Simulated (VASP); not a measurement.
Computed with r2SCAN meta-GGA, VASP's PBE PAW potentials (set 64) (plane waves; VASP).

VASP ran on this input.

**INCAR**
```
SYSTEM = Na2S
PREC = Accurate
ENCUT = 400
EDIFF = 1E-7
NELM = 100
ALGO = Normal
LREAL = .FALSE.
LASPH = .TRUE.
ISMEAR = 0
SIGMA = 0.01
METAGGA = R2SCAN
LMIXTAU = .TRUE.
LWAVE = .FALSE.
LCHARG = .FALSE.
LOPTICS = .TRUE.
LPEAD = .TRUE.
NBANDS = 42
NEDOS = 1001
CSHIFT = 0.1
```

**POSCAR**
```
Na2S
4.5892450
  0.0000000000   0.7071067163   0.7071067163
  0.7071067163   0.0000000000   0.7071067163
  0.7071067163   0.7071067163   0.0000000000
Na S
2 1
Cart
  0.3535533582   0.3535533582   0.3535533582
  1.0606600745   1.0606600745   1.0606600745
  0.0000000000   0.0000000000   0.0000000000
```

### KPOINTS
```
Automatic mesh
0
Gamma
8 8 8
0 0 0
```

POTCAR, in this order: Na_pv S (PBE.64 set). Program: vasp_std.

Problem. Estimate the energy per atom (σ→0), band gap (on the k-mesh).

Solution. 
```json
{
  "energy per atom (σ→0)": "-6.323 eV/atom",
  "band gap (on the k-mesh)": "3.15 eV"
}
```

OSZICAR:
```
...
DAV:  21    -0.189695559060E+02    0.78141E-06   -0.12840E-06  2536   0.645E-03    0.827E-03
DAV:  22    -0.189695541738E+02    0.17321E-05   -0.61688E-07  2590   0.391E-03    0.132E-03
DAV:  23    -0.189695551924E+02   -0.10186E-05   -0.26233E-07  2514   0.252E-03    0.620E-04
DAV:  24    -0.189695565357E+02   -0.13433E-05   -0.16891E-07  2500   0.204E-03    0.524E-04
DAV:  25    -0.189695574280E+02   -0.89223E-06   -0.17796E-08  2574   0.661E-04    0.183E-04
DAV:  26    -0.189695574583E+02   -0.30377E-07   -0.18228E-09  2106   0.195E-04
   1 F= -.18969557E+02 E0= -.18969557E+02  d E =-.192694E-25
 imaginary and real dielectric function
```

The compound is Na2S in the antifluorite structure. It was relaxed first.
